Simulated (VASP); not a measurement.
All values below come from r2SCAN meta-GGA, VASP's PBE PAW potentials (set 64) (plane waves; VASP).

VASP ran on this input.

INCAR:
```
SYSTEM = KNbO3
PREC = Accurate; ENCUT = 520; LREAL = .FALSE.
LASPH = .TRUE.
EDIFF = 1E-6; NELM = 100; ALGO = Normal
LMAXMIX = 4; LMIXTAU = .TRUE.
ISMEAR = 0; SIGMA = 0.05
METAGGA = R2SCAN
IBRION = 2; NSW = 60; ISIF = 3
EDIFFG = -0.02
LWAVE = .FALSE.; LCHARG = .FALSE.
```

### KPOINTS
```
Regular mesh
0
G
 5 5 5
```

### POSCAR
```
KNbO3
1
    2.8308924789     1.6344168314     2.3190670371
   -2.8308924789     1.6344168314     2.3190670371
   -0.0000000000    -3.2688326837     2.3190670448
K Nb O
1 1 3
Direct
  0.9866423375   0.9866423375   0.9866423375
  0.4978448652   0.4978448652   0.4978448652
  0.9685967789   0.4701930092   0.4701930092
  0.4701930092   0.9685967789   0.4701930092
  0.4701930092   0.4701930092   0.9685967789
```

POTCAR, in this order: K_sv Nb_sv O (PBE.64 set). Program: vasp_std.

Problem. Predict the energy per atom (σ→0), volume per atom.

Solution. 
```
Property                                 Value
---------------------  -----------------------
energy per atom (σ→0)  -1211.6 kJ/mol of atoms
volume per atom                 13.02 Å^3/atom
```

### OSZICAR
```
...
DAV:   5    -0.627891709428E+02   -0.17533E-05   -0.17471E-05  1112   0.413E-02    0.643E-03
DAV:   6    -0.627891777354E+02   -0.67926E-05   -0.78207E-06  1048   0.273E-02    0.250E-03
DAV:   7    -0.627891784447E+02   -0.70932E-06   -0.10833E-06   672   0.103E-02
   7 F= -.62789178E+02 E0= -.62789178E+02  d E =-.888425E-03
       N       E                     dE             d eps       ncg     rms          rms(c)
DAV:   1    -0.627891787323E+02   -0.99684E-06   -0.27579E-04   928   0.138E-01    0.659E-03
DAV:   2    -0.627891785140E+02    0.21823E-06   -0.93162E-06  1128   0.271E-02
   8 F= -.62789179E+02 E0= -.62789179E+02  d E =-.888494E-03
```

The structure comes from a computed database's KNbO3 entry (R3m); how it stands against other phases isn't given here. This run relaxes it. Symmetry was kept, so distortions that lower it aren't found. The start is the result of an earlier pass.
